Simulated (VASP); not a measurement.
Calculation: PBE GGA, VASP's PBE PAW potentials (set 64) (plane waves; VASP).

A VASP calculation is set up with these files.

### POSCAR
```
Ca
1.0
  0.0000000000   2.7626331668   2.7626331668
  2.7626331668   0.0000000000   2.7626331668
  2.7626331668   2.7626331668   0.0000000000
Ca
1
Cartesian
  0.0000000000   0.0000000000   0.0000000000
```

### KPOINTS
```
kpoints
0
gamma
  10 10 10
0 0 0
```

INCAR:
```
! general
SYSTEM = Ca
PREC   = Accurate
ENCUT  = 400
LREAL  = .FALSE.
LASPH  = .TRUE.

! electronic loop
EDIFF  = 1E-6
NELM   = 100
ALGO   = Normal

! smearing
ISMEAR = 1
SIGMA  = 0.1

! functional
GGA    = PE

! ions
IBRION = 2
NSW    = 60
ISIF   = 3
EDIFFG = -0.01

! output
LWAVE  = .FALSE.
LCHARG = .FALSE.
```

POTCAR, in this order: Ca_sv (PBE.64 set). Program: vasp_std.

The run wrote:

OSZICAR:
```
       N       E                     dE             d eps       ncg     rms          rms(c)
DAV:   1     0.532015961761E+02    0.53202E+02   -0.45424E+03   854   0.833E+02
DAV:   2    -0.754435100608E+00   -0.53956E+02   -0.53676E+02   870   0.207E+02
DAV:   3    -0.191263406202E+01   -0.11582E+01   -0.11467E+01  1367   0.308E+01
DAV:   4    -0.194158215636E+01   -0.28948E-01   -0.28935E-01  1202   0.396E+00
DAV:   5    -0.194204097367E+01   -0.45882E-03   -0.45860E-03  1431   0.347E-01    0.222E+00
DAV:   6    -0.193451440599E+01    0.75266E-02   -0.11409E-02  1079   0.133E+00    0.136E+00
DAV:   7    -0.193229688396E+01    0.22175E-02   -0.16693E-02  1078   0.176E+00    0.103E-01
DAV:   8    -0.193188575706E+01    0.41113E-03   -0.21203E-03  1030   0.483E-01    0.203E-02
DAV:   9    -0.193189760729E+01   -0.11850E-04   -0.12049E-04  1276   0.882E-02    0.589E-03
DAV:  10    -0.193189816414E+01   -0.55685E-06   -0.70049E-06  1162   0.289E-02
   1 F= -.19318982E+01 E0= -.19319450E+01  d E =-.193190E+01
```

File OUTCAR:
```
------------------------ aborting loop because EDIFF is reached ----------------------------------------
  FORCE on cell =-STRESS in cart. coord.  units (eV):
  Direction    XX          YY          ZZ          XY          YZ          ZX
  --------------------------------------------------------------------------------------
  Total        0.0020815      0.0020815      0.0020815      0.0000000      0.0000000     -0.0000000
  in kB        0.0790830      0.0790830      0.0790830      0.0000000      0.0000000     -0.0000000
  external PRESSURE =       0.0790830 kB  Pullay stress =       0.0000000 kB
  volume of cell :       42.17
      direct lattice vectors                 reciprocal lattice vectors
     0.000000000  2.762633167  2.762633167    -0.180986751  0.180986751  0.180986751
     2.762633167  0.000000000  2.762633167     0.180986751 -0.180986751  0.180986751
     2.762633167  2.762633167  0.000000000     0.180986751  0.180986751 -0.180986751
 POSITION                                       TOTAL-FORCE (eV/Angst)
 -----------------------------------------------------------------------------------
      0.00000      0.00000      0.00000        -0.000000      0.000000     -0.000000
 -----------------------------------------------------------------------------------
    total drift:                               -0.000000     -0.000000     -0.000000
  FREE ENERGIE OF THE ION-ELECTRON SYSTEM (eV)
  ---------------------------------------------------
  free  energy   TOTEN  =        -1.9318981641 eV

  energy  without entropy=       -1.9320385753  energy(sigma->0) =       -1.93194497

 reached required accuracy - stopping structural energy minimisation
```
(Selected blocks of OUTCAR.)

**OUTCAR**
```
 val. band max:        1.9816367192   @ k =  -0.3000   0.4000   0.1000

 cond. band min:       2.0519288093   @ k =  -0.4000   0.2000   0.0000


 Fermi energy:         1.9906031689

 k-point     1 :       0.0000    0.0000    0.0000
  band No.  band energies     occupation
      1     -40.0651      2.00000
      2     -20.9810      2.00000
      3     -20.9810      2.00000
      4     -20.9810      2.00000
      5      -2.0645      2.00000
      6       4.2952      0.00000
      7       4.2952      0.00000
      8       4.2952      0.00000
      9       5.3643      0.00000

 k-point     2 :       0.1000    0.0000    0.0000
  band No.  band energies     occupation
      1     -40.0638      2.00000
      2     -20.9944      2.00000
      3     -20.9828      2.00000
      4     -20.9828      2.00000
      5      -1.8938      2.00000
      6       4.1140      0.00000
      7       4.3576      0.00000
      8       4.3576      0.00000
      9       5.3119      0.00000

 k-point     3 :       0.2000    0.0000    0.0000
  band No.  band energies     occupation
      1     -40.0604      2.00000
      2     -21.0294      2.00000
      3     -20.9877      2.00000
      4     -20.9877      2.00000
      5      -1.3986      2.00000
      6       3.6609     -0.00000
      7       4.4455      0.00000
      8       4.4455      0.00000
      9       5.2886      0.00000

 k-point     4 :       0.3000    0.0000    0.0000
  band No.  band energies     occupation
      1     -40.0562      2.00000
      2     -21.0721      2.00000
      3     -20.9936      2.00000
      4     -20.9936      2.00000
      5      -0.6327      2.00000
      6       3.0675     -0.00000
      7       4.3718      0.00000
      8       4.3718      0.00000
      9       5.5277      0.00000

 k-point     5 :       0.4000    0.0000    0.0000
  band No.  band energies     occupation
      1     -40.0528      2.00000
      2     -21.1063      2.00000
      3     -20.9984      2.00000
...
```

The compound is Ca in the fcc structure. It was relaxed first. The start is the result of an earlier pass.
